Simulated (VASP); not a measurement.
Calculation: PBEsol GGA, VASP's PBE PAW potentials (set 64) (plane waves; VASP 6.6.1).

A VASP calculation is set up with these files.

INCAR:
```
SYSTEM = Li2S
PREC = Accurate
ENCUT = 600
EDIFF = 1E-7
NELM = 100
ALGO = Normal
LREAL = .FALSE.
LASPH = .TRUE.
ISMEAR = 0
SIGMA = 0.05
GGA = PS
LWAVE = .FALSE.
LCHARG = .FALSE.
ISIF = 3
IBRION = 2
NSW = 40
EDIFFG = -0.01
PSTRESS = 200
```

KPOINTS:
```
Automatic mesh
0
Gamma
6 6 6
0 0 0
```

**POSCAR**
```
Li2S
1.0
  0.0000000000   2.5783813426   2.5783813426
  2.5783813426   0.0000000000   2.5783813426
  2.5783813426   2.5783813426   0.0000000000
Li S
2 1
Direct
  0.2500000000   0.2500000000   0.2500000000
  0.7500000000   0.7500000000   0.7500000000
  0.0000000000   0.0000000000   0.0000000000
```

POTCAR, in this order: Li_sv S (PBE.64 set). Program: vasp_std.

The run wrote:

File OSZICAR:
```
       N       E                     dE             d eps       ncg     rms          rms(c)
DAV:   1     0.455386908916E+02    0.45539E+02   -0.64217E+03   320   0.136E+03
DAV:   2    -0.666227714578E+01   -0.52201E+02   -0.49270E+02   412   0.227E+02
DAV:   3    -0.119214491797E+02   -0.52592E+01   -0.52429E+01   494   0.595E+01
DAV:   4    -0.121047961919E+02   -0.18335E+00   -0.18300E+00   494   0.116E+01
DAV:   5    -0.121068944289E+02   -0.20982E-02   -0.20981E-02   466   0.120E+00    0.441E+00
DAV:   6    -0.118382675281E+02    0.26863E+00   -0.49749E-01   346   0.346E+00    0.332E+00
DAV:   7    -0.118128310489E+02    0.25436E-01   -0.20615E-01   470   0.242E+00    0.193E+00
DAV:   8    -0.118175463676E+02   -0.47153E-02   -0.29837E-02   402   0.145E+00    0.655E-01
DAV:   9    -0.118169757676E+02    0.57060E-03   -0.19347E-03   450   0.278E-01    0.174E-01
DAV:  10    -0.118171278329E+02   -0.15207E-03   -0.32033E-04   356   0.186E-01    0.790E-02
DAV:  11    -0.118171285773E+02   -0.74441E-06   -0.20713E-05   490   0.495E-02    0.256E-02
DAV:  12    -0.118171290348E+02   -0.45752E-06   -0.32700E-06   362   0.140E-02    0.124E-02
DAV:  13    -0.118171289736E+02    0.61265E-07   -0.57470E-07   424   0.681E-03
   1 F= -.75376504E+01 E0= -.75376504E+01  d E =-.753765E+01
```

File OUTCAR:
```
------------------------ aborting loop because EDIFF is reached ----------------------------------------
  FORCE on cell =-STRESS in cart. coord.  units (eV):
  Direction    XX          YY          ZZ          XY          YZ          ZX
  --------------------------------------------------------------------------------------
  Total        4.3085915      4.3085915      4.3085915      0.0000000      0.0000000     -0.0000000
  in kB      201.3605798    201.3605798    201.3605798      0.0000000      0.0000000     -0.0000000
  external PRESSURE =       1.3605798 kB  Pullay stress =     200.0000000 kB
  volume of cell :       34.28
      direct lattice vectors                 reciprocal lattice vectors
     0.000000000  2.578381343  2.578381343    -0.193920112  0.193920112  0.193920112
     2.578381343  0.000000000  2.578381343     0.193920112 -0.193920112  0.193920112
     2.578381343  2.578381343  0.000000000     0.193920112  0.193920112 -0.193920112
 POSITION                                       TOTAL-FORCE (eV/Angst)
 -----------------------------------------------------------------------------------
      1.28919      1.28919      1.28919        -0.000000     -0.000000     -0.000000
      3.86757      3.86757      3.86757         0.000000      0.000000      0.000000
      0.00000      0.00000      0.00000         0.000000      0.000000      0.000000
 -----------------------------------------------------------------------------------
    total drift:                                0.000000     -0.000000      0.000000
  FREE ENERGIE OF THE ION-ELECTRON SYSTEM (eV)
  ---------------------------------------------------
  free  energy   TOTEN  =       -11.8171289736 eV

  energy  without entropy=      -11.8171289736  energy(sigma->0) =      -11.81712897
  enthalpy is  TOTEN    =        -7.5376503764 eV   P V=        4.2794785972

 reached required accuracy - stopping structural energy minimisation
```
(Selected blocks of OUTCAR.)

The compound is Li2S in the antifluorite structure. It was relaxed first under an external pressure of 20 GPa.
